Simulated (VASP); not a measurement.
Input:

```
CELL_PARAMETERS angstrom
      1.59329    -4.46709     0.00000
      1.59329     4.46709     0.00000
      0.00000     0.00000     3.21272
ATOMIC_POSITIONS crystal
  P  0.12274 0.87726 0.99965
  P  0.37726 0.62274 0.49965
  P  0.62274 0.37726 0.50035
  P  0.87726 0.12274 0.00035
```

Calculation: PBE GGA, VASP's PBE PAW potentials (set 64) (plane waves; VASP 6.6.1). Run with 500 eV cut-off, 10×10×10 Γ-centred mesh, first-order Methfessel-Paxton smearing of 0.10 eV, potentials P.

Without a dispersion term in the relaxation, distances and binding between the weakly bound layers, chains or molecules are unreliable, and so is what depends on them.

Task: The ions, cell shape and volume at an external pressure of 45.0 GPa are relaxed. Predict the relaxed structure.

Result: 
```
CELL_PARAMETERS angstrom
      1.58776    -4.48184     0.00000
      1.58776     4.48184     0.00000
      0.00000     0.00000     3.21870
ATOMIC_POSITIONS crystal
  P  0.12231 0.87769 0.00000
  P  0.37769 0.62231 0.50000
  P  0.62231 0.37769 0.50000
  P  0.87769 0.12231 0.00000
```
Space group Fmmm (69), at a tolerance of 0.03 Å.

Task: How do energy and volume change from the first to the last step?

Result: The energy (σ→0) changes by -5.6 meV/atom and the volume by +0.2 %, in 8 ionic steps.

The compound is P in the black structure. This run relaxes it under an external pressure of 45 GPa. Symmetry was kept, so distortions that lower it aren't found.
